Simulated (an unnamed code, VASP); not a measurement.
# B2H66C8N2O21F8 in two plane-wave programs, part 2 of 2

Aim: how closely do two programs agree when they are given the same cell, functional and k mesh? The cell is taken from a series of runs on this material, whose earlier steps may have relaxed, scaled, displaced or heated it; both programs get it as it stands.

VASP 6.6.1 and the unnamed code.

So far. Step 2 (VASP: single point, PBE with D3(BJ)): The run ends at a pressure of -1.04 GPa, with forces up to 3.5 eV/Å.

## (3) the unnamed code: single point, PBE with D3(BJ)

Level of this step: the unnamed code beside VASP: Kohn-Sham DFT, plane waves, PBE with D3(BJ) (unnamed code).

The unnamed code runs on its default PAW (the set named soft_2) files.

The same cell, functional and mesh now go to the unnamed code, which takes its cutoff from its data sets.

The input, input.yaml:

```yaml
crystal:
  lattice:
    - [12.89319, 0.0, 0.0]
    - [0.0, 12.89319, 0.0]
    - [0.0, 0.0, 12.89319]
  atoms:
    - { symbol: C, position: [0.46571, 0.38123, 0.73607] }
    - { symbol: "N", position: [0.47639, 0.34222, 0.62593] }
    - { symbol: C, position: [0.51436, 0.23627, 0.62735] }
    - { symbol: C, position: [0.37598, 0.34759, 0.56945] }
    - { symbol: C, position: [0.55846, 0.40242, 0.56678] }
    - { symbol: H, position: [0.53373, 0.36204, 0.77835] }
    - { symbol: H, position: [0.40074, 0.33507, 0.76344] }
    - { symbol: H, position: [0.44836, 0.46402, 0.73797] }
    - { symbol: H, position: [0.46331, 0.19512, 0.68106] }
    - { symbol: H, position: [0.50675, 0.2043, 0.55121] }
    - { symbol: H, position: [0.59733, 0.2366, 0.64626] }
    - { symbol: H, position: [0.32812, 0.28167, 0.59793] }
    - { symbol: H, position: [0.33977, 0.4213, 0.58413] }
    - { symbol: H, position: [0.39815, 0.33122, 0.48566] }
    - { symbol: H, position: [0.53416, 0.48643, 0.56306] }
    - { symbol: H, position: [0.56491, 0.37477, 0.4864] }
    - { symbol: H, position: [0.63023, 0.4023, 0.61486] }
    - { symbol: C, position: [0.09056, 0.84461, 0.58468] }
    - { symbol: "N", position: [0.9767, 0.80885, 0.57098] }
    - { symbol: C, position: [0.96666, 0.72061, 0.4984] }
    - { symbol: C, position: [0.94532, 0.78111, 0.67782] }
    - { symbol: C, position: [0.9072, 0.89305, 0.53406] }
    - { symbol: H, position: [0.13338, 0.76994, 0.5948] }
    - { symbol: H, position: [0.10106, 0.8916, 0.65587] }
    - { symbol: H, position: [0.1208, 0.88726, 0.5173] }
    - { symbol: H, position: [0.00442, 0.65161, 0.53323] }
    - { symbol: H, position: [0.88413, 0.70742, 0.49563] }
    - { symbol: H, position: [0.99977, 0.75142, 0.42771] }
    - { symbol: H, position: [0.86876, 0.73643, 0.67012] }
    - { symbol: H, position: [0.00126, 0.7187, 0.69799] }
    - { symbol: H, position: [0.94427, 0.84976, 0.72998] }
    - { symbol: H, position: [0.9393, 0.95678, 0.57039] }
    - { symbol: H, position: [0.82827, 0.88752, 0.56105] }
    - { symbol: H, position: [0.91463, 0.90895, 0.44899] }
    - { symbol: C, position: [0.59118, 0.85175, 0.11934] }
    - { symbol: "N", position: [0.50116, 0.79872, 0.06275] }
    - { symbol: C, position: [0.54351, 0.73801, 0.97644] }
    - { symbol: C, position: [0.45047, 0.71767, 0.13229] }
    - { symbol: C, position: [0.41863, 0.8689, 0.01777] }
    - { symbol: H, position: [0.63996, 0.79456, 0.14643] }
    - { symbol: H, position: [0.5612, 0.8948, 0.1824] }
    - { symbol: H, position: [0.63147, 0.90484, 0.06913] }
    - { symbol: H, position: [0.49016, 0.68922, 0.93842] }
    - { symbol: H, position: [0.57622, 0.78942, 0.9167] }
    - { symbol: H, position: [0.60376, 0.68855, 0.0013] }
    - { symbol: H, position: [0.38299, 0.67463, 0.09727] }
    - { symbol: H, position: [0.50894, 0.66484, 0.15837] }
    - { symbol: H, position: [0.41274, 0.75856, 0.19661] }
    - { symbol: H, position: [0.45628, 0.92786, 0.9647] }
    - { symbol: H, position: [0.38934, 0.91573, 0.0836] }
    - { symbol: H, position: [0.36025, 0.82707, 0.97632] }
    - { symbol: C, position: [0.03424, 0.2295, 0.03039] }
    - { symbol: "N", position: [0.96197, 0.28772, 0.10111] }
    - { symbol: C, position: [0.97361, 0.24014, 0.21031] }
    - { symbol: C, position: [0.99701, 0.4021, 0.10048] }
    - { symbol: C, position: [0.85315, 0.27777, 0.06662] }
    - { symbol: H, position: [0.0161, 0.14713, 0.03532] }
    - { symbol: H, position: [0.1132, 0.24273, 0.0587] }
    - { symbol: H, position: [0.02196, 0.26044, 0.95146] }
    - { symbol: H, position: [0.9272, 0.28568, 0.26756] }
    - { symbol: H, position: [0.94475, 0.15854, 0.21597] }
    - { symbol: H, position: [0.05384, 0.23823, 0.238] }
    - { symbol: H, position: [0.01161, 0.4263, 0.02135] }
    - { symbol: H, position: [0.92978, 0.43488, 0.13258] }
    - { symbol: H, position: [0.06183, 0.40872, 0.15162] }
    - { symbol: H, position: [0.82386, 0.20182, 0.07557] }
    - { symbol: H, position: [0.85449, 0.3007, 0.98492] }
    - { symbol: H, position: [0.8118, 0.32929, 0.1178] }
    - { symbol: B, position: [0.06766, 0.9731, 0.2723] }
    - { symbol: F, position: [0.1358, 0.05208, 0.23484] }
    - { symbol: F, position: [0.11676, 0.88055, 0.29292] }
    - { symbol: F, position: [0.98695, 0.95451, 0.20594] }
    - { symbol: F, position: [0.03308, 0.01641, 0.36806] }
    - { symbol: B, position: [0.63354, 0.76795, 0.407] }
    - { symbol: F, position: [0.57357, 0.85299, 0.38794] }
    - { symbol: F, position: [0.59863, 0.75863, 0.51189] }
    - { symbol: F, position: [0.74144, 0.78768, 0.40068] }
    - { symbol: F, position: [0.60689, 0.68011, 0.34791] }
    - { symbol: B, position: [0.2856, 0.40869, 0.02362] }
    - { symbol: F, position: [0.37127, 0.43276, 0.95874] }
    - { symbol: F, position: [0.18969, 0.38712, 0.98374] }
    - { symbol: F, position: [0.27662, 0.49163, 0.0989] }
    - { symbol: F, position: [0.32645, 0.31745, 0.06794] }
    - { symbol: B, position: [0.37526, 0.78916, 0.73214] }
    - { symbol: F, position: [0.36951, 0.68012, 0.72622] }
    - { symbol: F, position: [0.40547, 0.82988, 0.63579] }
    - { symbol: F, position: [0.43434, 0.83294, 0.80985] }
    - { symbol: F, position: [0.27307, 0.82483, 0.75358] }
    - { symbol: O, position: [0.86257, 0.11843, 0.42454] }
    - { symbol: H, position: [0.809, 0.08709, 0.37802] }
    - { symbol: H, position: [0.92836, 0.07769, 0.41931] }
    - { symbol: O, position: [0.93498, 0.55896, 0.33558] }
    - { symbol: H, position: [0.99156, 0.51778, 0.36901] }
    - { symbol: H, position: [0.96612, 0.61481, 0.29168] }
    - { symbol: O, position: [0.13129, 0.50831, 0.77498] }
    - { symbol: H, position: [0.14615, 0.53458, 0.70353] }
    - { symbol: H, position: [0.19734, 0.5048, 0.81549] }
    - { symbol: O, position: [0.69024, 0.03625, 0.61106] }
    - { symbol: H, position: [0.61312, 0.0399, 0.60366] }
    - { symbol: H, position: [0.72082, 0.00416, 0.54741] }
    - { symbol: O, position: [0.94156, 0.43455, 0.825] }
    - { symbol: H, position: [0.88893, 0.48063, 0.8585] }
    - { symbol: H, position: [0.00862, 0.47285, 0.8178] }
    - { symbol: O, position: [0.72535, 0.51562, 0.24702] }
    - { symbol: H, position: [0.79018, 0.50962, 0.28917] }
    - { symbol: H, position: [0.68237, 0.57432, 0.2739] }
    - { symbol: O, position: [0.09882, 0.68731, 0.22393] }
    - { symbol: H, position: [0.13305, 0.75607, 0.23469] }
    - { symbol: H, position: [0.10495, 0.66675, 0.1494] }
    - { symbol: O, position: [0.75986, 0.58752, 0.90762] }
    - { symbol: H, position: [0.71392, 0.58826, 0.84513] }
    - { symbol: H, position: [0.7919, 0.65753, 0.91699] }
    - { symbol: O, position: [0.21941, 0.12329, 0.78497] }
    - { symbol: H, position: [0.20254, 0.19555, 0.76242] }
    - { symbol: H, position: [0.27962, 0.12485, 0.83384] }
    - { symbol: O, position: [0.35598, 0.1604, 0.9737] }
    - { symbol: H, position: [0.42195, 0.12198, 0.98735] }
    - { symbol: H, position: [0.35864, 0.22958, 0.00865] }
    - { symbol: O, position: [0.12361, 0.11561, 0.58257] }
    - { symbol: H, position: [0.16189, 0.10582, 0.51583] }
    - { symbol: H, position: [0.16632, 0.08804, 0.64115] }
    - { symbol: O, position: [0.68458, 0.59498, 0.69865] }
    - { symbol: H, position: [0.7303, 0.58615, 0.63663] }
    - { symbol: H, position: [0.66353, 0.66936, 0.70488] }
    - { symbol: O, position: [0.13083, 0.88779, 0.87074] }
    - { symbol: H, position: [0.16393, 0.93906, 0.91862] }
    - { symbol: H, position: [0.18296, 0.86372, 0.8186] }
    - { symbol: O, position: [0.84031, 0.77052, 0.98202] }
    - { symbol: H, position: [0.81983, 0.75557, 0.05532] }
    - { symbol: H, position: [0.87848, 0.83797, 0.97909] }
    - { symbol: O, position: [0.15768, 0.29732, 0.70999] }
    - { symbol: H, position: [0.14045, 0.30539, 0.6348] }
    - { symbol: H, position: [0.12535, 0.35518, 0.75028] }
    - { symbol: O, position: [0.64168, 0.80307, 0.70068] }
    - { symbol: H, position: [0.59681, 0.84883, 0.74436] }
    - { symbol: H, position: [0.62032, 0.80925, 0.62637] }
    - { symbol: O, position: [0.42736, 0.05419, 0.36771] }
    - { symbol: H, position: [0.36211, 0.07149, 0.32951] }
    - { symbol: H, position: [0.48857, 0.07782, 0.32635] }
    - { symbol: O, position: [0.80044, 0.14161, 0.78568] }
    - { symbol: H, position: [0.87621, 0.12513, 0.78733] }
    - { symbol: H, position: [0.76891, 0.11186, 0.72137] }
    - { symbol: O, position: [0.26722, 0.37591, 0.29766] }
    - { symbol: H, position: [0.28782, 0.36515, 0.22366] }
    - { symbol: H, position: [0.32947, 0.39652, 0.33908] }
    - { symbol: O, position: [0.54262, 0.30933, 0.96825] }
    - { symbol: H, position: [0.58991, 0.35588, 0.00839] }
    - { symbol: H, position: [0.47731, 0.34746, 0.95102] }
    - { symbol: O, position: [0.64667, 0.47325, 0.06729] }
    - { symbol: H, position: [0.68409, 0.51646, 0.01486] }
    - { symbol: H, position: [0.67591, 0.48708, 0.13779] }
    - { symbol: O, position: [0.20334, 0.17693, 0.3808] }
    - { symbol: H, position: [0.1721, 0.13484, 0.32364] }
    - { symbol: H, position: [0.20669, 0.25136, 0.35926] }
    - { symbol: O, position: [0.64856, 0.316, 0.26204] }
    - { symbol: H, position: [0.66839, 0.3661, 0.20625] }
    - { symbol: H, position: [0.68804, 0.3324, 0.32675] }
    - { symbol: O, position: [0.40415, 0.50684, 0.41108] }
    - { symbol: H, position: [0.47544, 0.53424, 0.39757] }
    - { symbol: H, position: [0.35263, 0.56445, 0.40448] }
    - { symbol: O, position: [0.25221, 0.65171, 0.3649] }
    - { symbol: H, position: [0.28201, 0.72258, 0.37519] }
    - { symbol: H, position: [0.18344, 0.65748, 0.32951] }
    - { symbol: O, position: [0.69058, 0.02105, 0.35685] }
    - { symbol: H, position: [0.66246, 0.05108, 0.2911] }
    - { symbol: H, position: [0.64859, 0.95902, 0.37697] }
    - { symbol: O, position: [0.78818, 0.53096, 0.50803] }
    - { symbol: H, position: [0.7958, 0.4538, 0.51008] }
    - { symbol: H, position: [0.82696, 0.55915, 0.44706] }
    - { symbol: O, position: [0.21125, 0.00795, 0.03204] }
    - { symbol: H, position: [0.18778, 0.99074, 0.10393] }
    - { symbol: H, position: [0.22691, 0.08377, 0.02742] }
    - { symbol: O, position: [0.12185, 0.71348, 0.01057] }
    - { symbol: H, position: [0.11892, 0.77245, 0.96027] }
    - { symbol: H, position: [0.12339, 0.64639, 0.97168] }
    - { symbol: O, position: [0.10249, 0.45436, 0.4058] }
    - { symbol: H, position: [0.16954, 0.4533, 0.36683] }
    - { symbol: H, position: [0.09409, 0.38773, 0.44461] }
    - { symbol: O, position: [0.01967, 0.3015, 0.5152] }
    - { symbol: H, position: [0.94387, 0.3179, 0.5142] }
    - { symbol: H, position: [0.0297, 0.22667, 0.53295] }
    - { symbol: O, position: [0.00077, 0.07784, 0.74992] }
    - { symbol: H, position: [0.02131, 0.10179, 0.67907] }
    - { symbol: H, position: [0.06419, 0.06941, 0.79377] }
    - { symbol: O, position: [0.49278, 0.0046, 0.56725] }
    - { symbol: H, position: [0.44598, 0.01796, 0.50686] }
    - { symbol: H, position: [0.47538, 0.93589, 0.59874] }
    - { symbol: O, position: [0.82346, 0.79987, 0.20575] }
    - { symbol: H, position: [0.89423, 0.82869, 0.21903] }
    - { symbol: H, position: [0.78639, 0.79026, 0.27319] }
    - { symbol: O, position: [0.77154, 0.30687, 0.46007] }
    - { symbol: H, position: [0.78939, 0.23588, 0.43441] }
    - { symbol: H, position: [0.77848, 0.30895, 0.53729] }
    - { symbol: O, position: [0.56121, 0.10356, 0.00457] }
    - { symbol: H, position: [0.62781, 0.06788, 0.98703] }
    - { symbol: H, position: [0.56233, 0.17577, 0.97629] }
    - { symbol: O, position: [0.58391, 0.12227, 0.21554] }
    - { symbol: H, position: [0.57711, 0.11714, 0.13845] }
    - { symbol: H, position: [0.60277, 0.19493, 0.23506] }
    - { symbol: O, position: [0.81748, 0.31253, 0.66742] }
    - { symbol: H, position: [0.79216, 0.25183, 0.70853] }
    - { symbol: H, position: [0.85129, 0.36365, 0.71496] }
    - { symbol: O, position: [0.34349, 0.84592, 0.37156] }
    - { symbol: H, position: [0.41305, 0.81839, 0.39205] }
    - { symbol: H, position: [0.34984, 0.92095, 0.35295] }
    - { symbol: O, position: [0.2221, 0.58714, 0.60743] }
    - { symbol: H, position: [0.22322, 0.58524, 0.5299] }
    - { symbol: H, position: [0.28081, 0.63085, 0.63308] }
    - { symbol: O, position: [0.74477, 0.03499, 0.95396] }
    - { symbol: H, position: [0.7567, 0.07403, 0.88801] }
    - { symbol: H, position: [0.80894, 0.99565, 0.97269] }
    - { symbol: O, position: [0.92728, 0.96332, 0.01017] }
    - { symbol: H, position: [0.99047, 0.97221, 0.96609] }
    - { symbol: H, position: [0.94318, 0.9852, 0.08286] }
kpoints:
  mp_grid: { grid: [1, 1, 1] }
hamiltonian:
  xc: pbe
  dispersion: d3bj
scf:
  occupations: { method: fixed }
output:
  forces: true
  stress: true
  populations: true
  dos:
    method: { smearing: { sigma: 0.08 } }
    de: 0.1
    projected: { site_lists: { B: [B], C: [C], F: [F], H: [H], "N": ["N"] } }
  eigenvalues: true
  write_density: true
  write_potential: true
  volumetric_format: npy
```

Started as:

```sh
dft run input.yaml --threads 8 --pin off --max-ram 15872MiB --backend cpu --events-out ev --progress --plain --runs-dir out
```

Numbers of over 12 decimals in the logs are rounded to 6 here.

What it wrote:

```text
Engine: dft, aarch64-unknown-linux-gnu
Pseudopotentials: kind: paw
Pseudopotential: C, paw, valence charge 4, recommended cutoff 420 eV (normal), C.paw
Pseudopotential: N, paw, valence charge 5, recommended cutoff 420 eV (normal), N.paw
Pseudopotential: H, paw, valence charge 1, recommended cutoff 420 eV (normal), H.paw
Pseudopotential: B, paw, valence charge 3, recommended cutoff 420 eV (normal), B.paw
Pseudopotential: F, paw, valence charge 7, recommended cutoff 420 eV (normal), F.paw
Pseudopotential: O, paw, valence charge 6, recommended cutoff 420 eV (normal), O.paw
Functional definition: PBE
  parameter kappa = 0.804
  parameter beta = 0.066725
  exchange = pbe_x(kappa = kappa, mu = beta*pi^2/3)
  correlation = pbe_c(beta = beta)
Crystal: 214 atoms, lattice volume = 2143.291 Å³
Basis set: ecut = 420 eV, 41923 PW (Γ), exchange–correlation on 180×180×180 points (8 copies of the dense FFT grid, shifted against one another)
Bands: 510, of which v1, the nominal top of the filled ones, is band 296 counted from 1 (295 counted from 0)
Symmetry: 1 space group operations
Space group: P1 (ITA 1), of the structure as read, at distance tolerance 1.3e-4 Å
k-points: 1
Non-local potential: C, projectors of the file, l = 0: 2, l = 1: 2, l = 2: 1
Non-local potential: N, projectors of the file, l = 0: 2, l = 1: 2, l = 2: 1
Non-local potential: H, projectors of the file, l = 0: 2, l = 1: 1
Non-local potential: B, projectors of the file, l = 0: 2, l = 1: 2, l = 2: 1
Non-local potential: F, projectors of the file, l = 0: 2, l = 1: 2, l = 2: 1
Non-local potential: O, projectors of the file, l = 0: 2, l = 1: 2, l = 2: 1
PAW form: soft (Blöchl's): semilocal exchange-correlation on the pseudo side does not see the compensation charge
PAW one-centre angular grid: C, 110 points (default); XC on 64 Gauss nodes
PAW one-centre angular grid: N, 110 points (default); XC on 64 Gauss nodes
PAW one-centre angular grid: H, 110 points (default); XC on 64 Gauss nodes
PAW one-centre angular grid: B, 110 points (default); XC on 64 Gauss nodes
PAW one-centre angular grid: F, 110 points (default); XC on 64 Gauss nodes
PAW one-centre angular grid: O, 110 points (default); XC on 64 Gauss nodes
Initial density: superposition of atomic densities (neutral atoms: chi_scale 0, normalization atom), corrected by the library's trained network
Initial wavefunctions: pseudopotential atomic-orbital guess
Functional: x = pbe(κ = 0.804, μ = 0.219515), c = pbe(β = 0.066725)
SCF iter   1: F=—  HF=-45084.105262 eV  |F-HF|=—  |Δ(HF+E_count)|=         —  Δρ=3.84e-3  dr2=3.58e-1  ethr=1.77e-3  ⟨swp⟩=5.0  Hψ=1759  notcnv=0  defer=211
preconditioner: auto → Resta (q_TF=auto, 2.202 Å⁻¹)  ε∞=2.3  [insulator: Δε(μ)=4.543 eV  Ē_g=16.972 eV  n_scr=388 (ndim 8)  ℏωp=19.0 eV  f_vac=0.264  ε∞_Penn≈2.3]
SCF iter   2: F=—  HF=-45084.011069 eV  |F-HF|=—  |Δ(HF+E_count)|=   9.42e-2  Δρ=1.61e-3  dr2=6.52e-2  ethr=6.04e-5  ⟨swp⟩=2.0  Hψ=868  notcnv=0  defer=212
SCF iter   3: F=—  HF=-45083.989231 eV  |F-HF|=—  |Δ(HF+E_count)|=   2.18e-2  Δρ=7.04e-4  dr2=1.62e-2  ethr=1.10e-5  ⟨swp⟩=3.0  Hψ=585  notcnv=0  defer=212
SCF iter   4: F=—  HF=-45083.986094 eV  |F-HF|=—  |Δ(HF+E_count)|=   3.14e-3  Δρ=2.28e-4  dr2=1.39e-3  ethr=2.74e-6  ⟨swp⟩=3.0  Hψ=585  notcnv=0  defer=212
SCF iter   5: F=—  HF=-45083.985932 eV  |F-HF|=—  |Δ(HF+E_count)|=   1.62e-4  Δρ=9.60e-5  dr2=2.00e-4  ethr=2.35e-7  ⟨swp⟩=2.0  Hψ=857  notcnv=0  defer=212
SCF iter   6: F=—  HF=-45083.985925 eV  |F-HF|=—  |Δ(HF+E_count)|=   7.22e-6  Δρ=4.41e-5  dr2=3.21e-5  ethr=3.38e-8  ⟨swp⟩=2.0  Hψ=581  notcnv=0  defer=210
SCF iter   7: F=—  HF=-45083.986352 eV  |F-HF|=—  |Δ(HF+E_count)|=   4.27e-4  Δρ=1.24e-5  dr2=2.72e-6  ethr=5.43e-9  ⟨swp⟩=2.0  Hψ=582  notcnv=0  defer=208
SCF iter   8: F=—  HF=-45083.986353 eV  |F-HF|=—  |Δ(HF+E_count)|=   1.35e-6  Δρ=3.73e-6  dr2=2.74e-7  ethr=4.59e-10  ⟨swp⟩=2.0  Hψ=582  notcnv=0  defer=208
SCF iter   9: F=-45083.986353 eV  HF=-45083.986353 eV  |F-HF|=2.86e-8  |Δ(HF+E_count)|=   1.01e-7  Δρ=1.95e-6  dr2=6.24e-8  ethr=1.69e-11  ⟨swp⟩=22.0  Hψ=5024  notcnv=0
SCF 1 converged in 9 iterations: F = -45083.986353 eV  dr2 = 6.24e-8
  greatest PAW one-centre occupation: 0.932 electrons in one spin orbital (limit 2), on the F atom at site 74 (counted from 0), in its partial waves of l = 0
[...]
--- Löwdin populations: 214 sites ---
  site symbol       q [e]
     0      C      4.3583
     1      N      4.8411
     2      C      4.3485
     3      C      4.3250
     4      C      4.3390
     5      H      0.7620
     6      H      0.7826
     7      H      0.7654
     8      H      0.7795
     9      H      0.7718
    10      H      0.7875
    11      H      0.7959
    12      H      0.7716
    13      H      0.8044
    14      H      0.7843
    15      H      0.7894
    16      H      0.7892
    17      C      4.3432
    18      N      4.8467
    19      C      4.3340
    20      C      4.3276
    21      C      4.3625
    22      H      0.7885
    23      H      0.7827
[...]
206      H      0.6041
   207      H      0.5983
   208      O      6.7352
   209      H      0.6206
   210      H      0.6218
   211      O      6.6309
   212      H      0.5921
   213      H      0.6000
  spilling = 0.011214 (of n_electrons = 592.000000)
```

The job ended after 21 s (8 threads of Arm Neoverse V2, shared host; peak memory 3.2 GiB).

In the SCF lines HF is the Harris–Foulkes energy and dr2 the Hartree energy of the density residual, in eV; the loop may stop once dr2 is under the threshold and the program's other checks hold. Hψ counts applications of the Hamiltonian.

## (4) Differences

Known differences besides the potentials themselves: fixed occupations in the unnamed code, narrow Gaussian smearing in VASP; the cutoff is 420 eV in the unnamed code and 600 eV in VASP (PREC = Accurate, projectors in real space). Total energies have different zeros and are not compared.

Compared:

| quantity | unnamed code | VASP | difference |
| --- | --- | --- | --- |
| pressure (GPa) | -0.97 | -1.04 | +0.07 |
| gap on the k mesh (eV) | 4.414 | 4.398 | +0.016 |

Forces on 9 of the 214 atoms, those with the largest forces and the largest differences (eV/Å; atoms numbered as in POSCAR):

| atom | unnamed code x, y, z | VASP x, y, z |
| --- | --- | --- |
| C7 | -1.147, -2.238, 0.009 | -1.155, -2.237, 0.042 |
| C9 | -2.170, 0.824, -1.345 | -2.161, 0.821, -1.337 |
| C12 | 1.516, 2.479, 1.149 | 1.504, 2.480, 1.141 |
| H42 | 0.613, 2.322, 1.028 | 0.615, 2.332, 1.032 |
| H45 | 1.479, -1.755, 0.668 | 1.485, -1.759, 0.669 |
| F159 | -0.896, 0.217, -0.696 | -1.047, 0.184, -0.831 |
| F161 | -0.730, 1.809, -2.721 | -0.845, 1.984, -2.760 |
| F166 | -0.217, 0.264, -1.041 | -0.406, 0.222, -1.117 |
| F168 | -0.734, -0.083, 2.270 | -0.668, -0.233, 2.320 |

The forces differ by 44 meV/Å r.m.s., which is 6.7 % of the r.m.s. force of 0.656 eV/Å (both taken over all components). A gap on the mesh is an upper bound, since the band edges may lie between its points.

## (5) Outcome

| Item | Value |
| --- | --- |
| r.m.s. force difference (single point, PBE with D3(BJ)) | 6.7 % of the r.m.s. force |

The r.m.s. force difference is 6.7 % of the r.m.s. force (single point, PBE with D3(BJ)), beyond the 3 % picked in this series as the mark of a large difference. What causes the difference of the single point, PBE with D3(BJ) pair stays open here. Such differences can come from data sets, numerical settings and the points named under the comparisons, not from the functional's error against experiment.

[Lines on the potential files, build, host, timing and source positions are cut from VASP's logs without a mark.]

[Logs are printed without paths, hosts, clocks, repeated set-up lines and the standing remarks that a program may print on its own settings, such as how far it seeks lower states.]

[Hosts, paths, dates, database ids (printed as entryN), source tags and the programs' standing remarks are cut or masked in the printed files.]

[VASP runs that did not converge can be left out without a line of their own.]
